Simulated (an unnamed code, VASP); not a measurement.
# Zr16H3C: VASP beside the unnamed code, part 2 of 3

Aim: how closely do two programs agree when they are given the same cell, functional and k mesh? Of the first pair: The structure shown is the start of the unnamed-code relaxation below; VASP solves that cell, so the two are compared at the walk's first step.

VASP 6.6.1 and the unnamed code.

So far: The starting structure; the unnamed code: relaxation, PBE.

### Step 3. VASP: single point, PBE, start cell, pair 1

Level of this step: PBE; plane waves and PAW (H, C, Zr_sv) (VASP).

The same cell, functional, mesh and smearing now go to VASP, with its own data sets.

Lines of VASP's logs that name or quote its potential files are left out.

Contents of INCAR:

```
SYSTEM = Zr16H3C
PREC = Accurate
ENCUT = 520
EDIFF = 1E-06
NELM = 120
ISMEAR = -1
SIGMA = 0.05
LREAL = .FALSE.
ALGO = Normal
GGA = PE
NBANDS = 123
LASPH = .TRUE.
LORBIT = 11
LWAVE = .FALSE.
LCHARG = .FALSE.
ISIF = 2
LDIPOL = .TRUE.
IDIPOL = 3
DIPOL = 0.5 0.5 0.515
LVHAR = .TRUE.
GGA_COMPAT = .FALSE.
NELMDL = -8
KPAR = 4
```

Contents of POSCAR:

```
Zr16H3C
1.0
    6.4600000000      0.0000000000      0.0000000000
    3.2300000000      5.5945241084      0.0000000000
    0.0000000000      0.0000000000     24.3650000000
H C Zr
3 1 16
Direct
    0.3277236044      0.1666667230      0.6921814078
    0.0105406726      0.3257508529      0.6921814078
    0.1699922948      0.0075825931      0.6921814078
    0.1693623041      0.1666667230      0.6774061153
    0.0000000000      0.0000000000      0.6261030166
    0.5000000000      0.0000000000      0.6261030166
    0.0000000048      0.4999999903      0.6261030166
    0.5000000048      0.4999999903      0.6261030166
    0.8333333664      0.3333332673      0.5200082085
    0.3333333664      0.3333332673      0.5200082085
    0.8333333712      0.8333332576      0.5200082085
    0.3333333712      0.8333332576      0.5200082085
    0.0000000000      0.0000000000      0.4139134004
    0.5000000000      0.0000000000      0.4139134004
    0.0000000048      0.4999999903      0.4139134004
    0.5000000048      0.4999999903      0.4139134004
    0.8333333664      0.3333332673      0.3078185922
    0.3333333664      0.3333332673      0.3078185922
    0.8333333712      0.8333332576      0.3078185922
    0.3333333712      0.8333332576      0.3078185922
```

Contents of KPOINTS:

```
Automatic mesh
0
Gamma
6 6 1
0 0 0
```

PAW data sets: H, C and Zr_sv (PBE family, release 64).

Command:

```bash
mpirun -np 4 vasp_std
```

Numbers of over 12 decimals in the logs are rounded to 6 here.

The program printed:

```text
[banner, memory and clock lines left out]
running    4 mpi-ranks, on    1 nodes
 distrk:  each k-point on    1 cores,    4 groups
 distr:  one band on    1 cores,    1 groups

 POSCAR found type information on POSCAR H C Zr
 POSCAR found :  3 types and      20 ions
|                                                                             |
|               ----> ADVICE to this user running VASP <----                  |
|                                                                             |
|     You have a (more or less) 'large supercell' and for larger cells it     |
|     might be more efficient to use real-space projection operators.         |
|     Therefore, try LREAL= Auto in the INCAR file.                           |
|     Mind: For very accurate calculation, you might also keep the            |
|     reciprocal projection scheme (i.e. LREAL=.FALSE.).                      |
|                                                                             |

 LDA part: xc-table for (Slater+PW92), standard interpolation
 POSCAR, INCAR and KPOINTS ok, starting setup
 FFT: planning ... GRIDC
 FFT: planning ... GRID_SOFT
 FFT: planning ... GRID
 WAVECAR not read
 entering main loop
       N       E                     dE             d eps       ncg     rms          rms(c)
DAV:   1     0.219353301800E+04    0.21935E+04   -0.10038E+05  5752   0.145E+03
DAV:   2     0.610302950520E+02   -0.21325E+04   -0.20861E+04  5692   0.447E+02
DAV:   3    -0.129117223793E+03   -0.19015E+03   -0.18493E+03  7736   0.967E+01
DAV:   4    -0.158390182550E+03   -0.29273E+02   -0.28907E+02  8808   0.350E+01
DAV:   5    -0.163471230821E+03   -0.50810E+01   -0.50721E+01  7541   0.102E+01
DAV:   6    -0.163591207401E+03   -0.11998E+00   -0.11965E+00  7672   0.231E+00
DAV:   7    -0.163600702308E+03   -0.94949E-02   -0.94829E-02  7568   0.492E-01
DAV:   8    -0.163601041648E+03   -0.33934E-03   -0.33865E-03  6840   0.796E-02    0.425E+01
DAV:   9    -0.207460368396E+03   -0.43859E+02   -0.18198E+02  6737   0.365E+01    0.325E+01
DAV:  10    -0.333566783281E+03   -0.12611E+03   -0.21904E+03  6894   0.431E+01    0.393E+01
DAV:  11    -0.172801507972E+03    0.16077E+03   -0.44994E+02  6890   0.311E+01    0.242E+01
DAV:  12    -0.154724728245E+03    0.18077E+02   -0.13828E+02  7112   0.166E+01    0.138E+01
DAV:  13    -0.149199709780E+03    0.55250E+01   -0.29417E+01  6904   0.726E+00    0.885E+00
DAV:  14    -0.149548293571E+03   -0.34858E+00   -0.57762E+00  6936   0.490E+00    0.748E+00
[...]
DAV:  34    -0.148405596363E+03   -0.26855E-04   -0.33835E-06  4480   0.430E-03    0.323E-03
DAV:  35    -0.148405613173E+03   -0.16810E-04   -0.10890E-06  3672   0.310E-03    0.109E-03
DAV:  36    -0.148405620074E+03   -0.69007E-05   -0.52644E-07  3480   0.172E-03    0.120E-03
DAV:  37    -0.148405623363E+03   -0.32898E-05   -0.20106E-07  3224   0.108E-03    0.122E-03
DAV:  38    -0.148405626226E+03   -0.28626E-05   -0.22436E-07  3328   0.925E-04    0.779E-04
DAV:  39    -0.148405628194E+03   -0.19675E-05   -0.17536E-07  3192   0.695E-04    0.471E-04
DAV:  40    -0.148405629404E+03   -0.12108E-05   -0.16784E-07  3208   0.579E-04    0.260E-04
DAV:  41    -0.148405629913E+03   -0.50844E-06   -0.83634E-08  2960   0.429E-04
   1 F= -.14840563E+03 E0= -.14829612E+03  d E =-.219011E+00
```

Parts of OUTCAR (step 3):

```text
ion  position               nearest neighbor table
   1  0.328  0.167  0.692-   4 1.08   6 1.95
   2  0.011  0.326  0.692-   4 1.09   7 1.95
   3  0.170  0.008  0.692-   4 1.09   5 1.96
   4  0.169  0.167  0.677-   1 1.08   3 1.09   2 1.09   6 2.23   7 2.25   5 2.26
   5  0.000  0.000  0.626-   3 1.96   4 2.26   9 3.19  11 3.19  12 3.19   7 3.23   8 3.23   6 3.23
                             6 3.23   8 3.23   7 3.23
   6  0.500  0.000  0.626-   1 1.95   4 2.23  10 3.19  11 3.19  12 3.19   8 3.23   7 3.23   5 3.23
                             5 3.23   7 3.23   8 3.23
   7  0.000  0.500  0.626-   2 1.95   4 2.25  11 3.19   9 3.19  10 3.19   5 3.23   6 3.23   8 3.23
                             8 3.23   6 3.23   5 3.23
   8  0.500  0.500  0.626-  12 3.19  10 3.19   9 3.19   6 3.23   5 3.23   7 3.23   7 3.23   5 3.23
                             6 3.23
   9  0.833  0.333  0.520-   5 3.19  13 3.19   7 3.19  15 3.19   8 3.19  16 3.19  11 3.23  12 3.23
                            10 3.23  10 3.23  12 3.23  11 3.23
  10  0.333  0.333  0.520-   6 3.19  14 3.19   8 3.19  16 3.19   7 3.19  15 3.19  12 3.23  11 3.23
                             9 3.23   9 3.23  11 3.23  12 3.23
  11  0.833  0.833  0.520-   7 3.19  15 3.19   5 3.19   6 3.19  14 3.19  13 3.19   9 3.23  10 3.23
                            12 3.23  12 3.23  10 3.23   9 3.23
  12  0.333  0.833  0.520-   8 3.19  16 3.19   5 3.19   6 3.19  14 3.19  13 3.19  10 3.23   9 3.23
                            11 3.23  11 3.23   9 3.23  10 3.23
  13  0.000  0.000  0.414-   9 3.19  17 3.19  12 3.19  11 3.19  19 3.19  20 3.19  15 3.23  16 3.23
                            14 3.23  14 3.23  16 3.23  15 3.23
  14  0.500  0.000  0.414-  10 3.19  18 3.19  12 3.19  11 3.19  19 3.19  20 3.19  16 3.23  15 3.23
                            13 3.23  13 3.23  15 3.23  16 3.23
  15  0.000  0.500  0.414-  11 3.19  19 3.19   9 3.19  10 3.19  17 3.19  18 3.19  13 3.23  14 3.23
                            16 3.23  16 3.23  14 3.23  13 3.23
  16  0.500  0.500  0.414-  12 3.19  20 3.19  10 3.19   9 3.19  18 3.19  17 3.19  14 3.23  13 3.23
                            15 3.23  15 3.23  13 3.23  14 3.23
  17  0.833  0.333  0.308-  13 3.19  15 3.19  16 3.19  19 3.23  20 3.23  18 3.23  18 3.23  20 3.23
                            19 3.23
  18  0.333  0.333  0.308-  14 3.19  16 3.19  15 3.19  20 3.23  19 3.23  17 3.23  17 3.23  19 3.23
                            20 3.23
  19  0.833  0.833  0.308-  15 3.19  14 3.19  13 3.19  17 3.23  18 3.23  20 3.23  20 3.23  18 3.23
                            17 3.23
  20  0.333  0.833  0.308-  16 3.19  14 3.19  13 3.19  18 3.23  17 3.23  19 3.23  19 3.23  17 3.23
                            18 3.23

  LATTYP: Found a hexagonal cell.
 ALAT       =     6.4600000000
 C/A-ratio  =     3.7716718266

 Subroutine GETGRP returns: Found  1 space group operations
 (whereof  1 operations were pure point group operations)

The static configuration has the point symmetry C_1 .

 Found     20 irreducible k-points:

   k-points           NKPTS =     20   k-points in BZ     NKDIM =     20   number of bands    NBANDS=    123

   dimension x,y,z NGX =    48 NGY =   48 NGZ =  192
   dimension x,y,z NGXF=    96 NGYF=   96 NGZF=  384

   ENCUT  =  520.0 eV  38.22 Ry    6.18 a.u.  12.01 12.01 45.30*2*pi/ulx,y,z

   NELECT =     199.0000    total number of electrons

 k-points in reciprocal lattice and weights: Automatic mesh
   0.00000000  0.00000000  0.00000000       0.028
   0.16666667  0.00000000  0.00000000       0.056
   0.16666667  0.16666667  0.00000000       0.056
   0.00000000  0.16666667  0.00000000       0.056
   0.33333333  0.00000000  0.00000000       0.056
   0.33333333  0.33333333  0.00000000       0.056
   0.00000000  0.33333333  0.00000000       0.056
   0.50000000  0.00000000  0.00000000       0.028
   0.50000000  0.50000000  0.00000000       0.028
[...]
0.50000000 -0.33333333  0.00000000       0.056
  -0.33333333  0.33333333  0.00000000       0.056

 dipolmoment           0.000000      0.000000     -0.099054 electrons x Angstroem

 average (electrostatic) potential at core
       1 -38.7598       2 -38.7282       3 -38.7118       4 -54.1325       5 -81.8546
       6 -81.8386       7 -81.8403       8 -82.1217       9 -81.7052      10 -81.7036
      11 -81.6585      12 -81.7038      13 -81.7572      14 -81.7577      15 -81.7574
      16 -81.7256      17 -82.1444      18 -82.1438      19 -82.1371      20 -82.1440

 E-fermi :   1.7686

 k-point     1 :       0.0000    0.0000    0.0000
  band No.  band energies     occupation
    ...
     92       1.0040      2.00000
     93       1.3405      1.99962
     94       1.6605      1.79343
     95       1.6667      1.76956
     96       1.7101      1.52651
     97       2.0282      0.01106
     98       2.2356      0.00018
     99       2.2671      0.00009
    100       2.3203      0.00003
    101       2.3218      0.00003
    ...

 k-point     2 :       0.1667    0.0000    0.0000
  band No.  band energies     occupation
    ...
     92       1.0659      2.00000
     93       1.3078      1.99980
     94       1.6269      1.88889
     95       1.6735      1.74033
     96       1.6998      1.59671
     97       1.8888      0.16579
     98       2.0613      0.00572
     99       2.0845      0.00360
    100       2.1583      0.00082
    101       2.1873      0.00046
    ...

 k-point     3 :       0.1667    0.1667    0.0000
  band No.  band energies     occupation
    ...
     92       1.0626      2.00000
     93       1.3077      1.99980
     94       1.6271      1.88844
     95       1.6713      1.74982
     96       1.7054      1.55927
     97       1.8904      0.16085
     98       2.0616      0.00569
     99       2.0864      0.00346
    100       2.1587      0.00082
    101       2.1863      0.00047
    ...

  Total       -1.9101660     -1.9480700      1.9929843     -0.1181726     -0.0383353     -0.1517746
  in kB       -3.4755185     -3.5444844      3.6262052     -0.2150133     -0.0697505     -0.2761516
  external PRESSURE =      -1.1312659 kB  Pullay stress =       0.0000000 kB

  energy-cutoff  :      520.00
  volume of cell :      880.57
      direct lattice vectors                 reciprocal lattice vectors
     6.460000000  0.000000000  0.000000000     0.154798762 -0.089373107  0.000000000
     3.230000000  5.594524108  0.000000000     0.000000000  0.178746213  0.000000000
     0.000000000  0.000000000 24.365000000     0.000000000  0.000000000  0.041042479

 POSITION                                       TOTAL-FORCE (eV/Angst)
 -----------------------------------------------------------------------------------
      2.65543      0.93242     16.86500         0.956704      0.429874      1.719284
      1.12027      1.82242     16.86500        -0.799815      0.490654      1.703049
      1.12264      0.04242     16.86500        -0.112431     -0.993669      1.632297
      1.63241      0.93242     16.50500        -0.177836      0.070219     -0.358757
      0.00000      0.00000     15.25500        -1.315377     -0.383859     -1.550737
      3.23000      0.00000     15.25500         1.112962     -1.032123     -1.706990
      1.61500      2.79726     15.25500         0.319162      1.423195     -1.681071
      4.84500      2.79726     15.25500         0.017721     -0.008809     -0.679727
      6.46000      1.86484     12.67000         0.097725     -0.045357      0.420028
      3.23000      1.86484     12.67000        -0.092301     -0.058938      0.407688
      8.07500      4.66210     12.67000         0.009521      0.000031      0.268868
      4.84500      4.66210     12.67000        -0.018052      0.110264      0.414671
      0.00000      0.00000     10.08500         0.027437      0.006311     -0.587401
      3.23000      0.00000     10.08500        -0.018198      0.019806     -0.588105
      1.61500      2.79726     10.08500        -0.007268     -0.026692     -0.585791
      4.84500      2.79726     10.08500         0.000806     -0.001093     -0.617808
      6.46000      1.86484      7.50000        -0.009196     -0.003853      0.443731
      3.23000      1.86484      7.50000         0.001128      0.010137      0.444080
      8.07500      4.66210      7.50000        -0.000319     -0.000116      0.459038
      4.84500      4.66210      7.50000         0.007626     -0.005983      0.443653
 -----------------------------------------------------------------------------------
    total drift:                                0.000115      0.000001     -0.000051

  FREE ENERGIE OF THE ION-ELECTRON SYSTEM (eV)
  ---------------------------------------------------
  free  energy   TOTEN  =      -148.4056299129 eV

  energy  without entropy=     -148.1866189491  energy(sigma->0) =     -148.29612443

 vacuum level on the upper side and lower side of the slab         5.479         5.975

 total charge
# of ion       s       p       d       tot
------------------------------------------
    1        0.648   0.060   0.000   0.708
    2        0.646   0.059   0.000   0.705
    3        0.645   0.059   0.000   0.704
    4        0.870   1.809   0.000   2.679
    5        2.221   5.962   1.680   9.863
    6        2.222   5.963   1.687   9.872
    7        2.221   5.963   1.684   9.869
    8        2.234   5.935   1.600   9.769
    9        2.231   5.961   1.619   9.811
   10        2.231   5.961   1.620   9.812
   11        2.232   5.956   1.637   9.826
   12        2.231   5.961   1.620   9.812
   13        2.232   5.960   1.617   9.809
   14        2.232   5.960   1.617   9.809
   15        2.232   5.960   1.617   9.809
   16        2.230   5.961   1.620   9.811
   17        2.237   5.929   1.611   9.777
   18        2.236   5.929   1.611   9.777
   19        2.236   5.929   1.611   9.776
   20        2.236   5.929   1.611   9.777
--------------------------------------------------
tot         38.506  97.207  26.062 161.775

[... 3 further parts left out ...]
```

### Step 4. Comparison

Known differences besides the potentials themselves: the cutoff is 420 eV in the unnamed code and 520 eV in VASP. Total energies have different zeros and are not compared.

Forces on 7 of the 20 atoms, those with the largest forces and the largest differences (eV/Å; atoms numbered as in POSCAR):

| atom | unnamed code x, y, z | VASP x, y, z |
| --- | --- | --- |
| H1 | 0.933, 0.428, 1.709 | 0.957, 0.430, 1.719 |
| H2 | -0.787, 0.471, 1.693 | -0.800, 0.491, 1.703 |
| H3 | -0.102, -0.973, 1.622 | -0.112, -0.994, 1.632 |
| Zr5 | -1.305, -0.379, -1.543 | -1.315, -0.384, -1.551 |
| Zr6 | 1.104, -1.025, -1.699 | 1.113, -1.032, -1.707 |
| Zr7 | 0.318, 1.412, -1.673 | 0.319, 1.423, -1.681 |
| Zr8 | 0.018, -0.009, -0.682 | 0.018, -0.009, -0.680 |

The forces differ by 6.5 meV/Å r.m.s., which is 0.9 % of the r.m.s. force of 0.700 eV/Å (both taken over all components). Where the cell holds vacuum, a pressure given here is an average over it and none of the material.

### Step 5. The unnamed code: relaxation, PBE

This run makes the geometry at which the two programs are then compared.

The structure compared here is the end of the unnamed-code relaxation.

This is the run of step 2 again, met here at its other cell.

(Continued in part 3 of 3.)

[Lines on the potential files, build, host, timing and source positions are cut from VASP's logs without a mark.]

[Logs are printed without paths, hosts, clocks, repeated set-up lines and the standing remarks that a program may print on its own settings, such as how far it seeks lower states.]

[Hosts, paths, dates, database ids (printed as entryN), source tags and the programs' standing remarks are cut or masked in the printed files.]

[VASP runs that did not converge can be left out without a line of their own.]
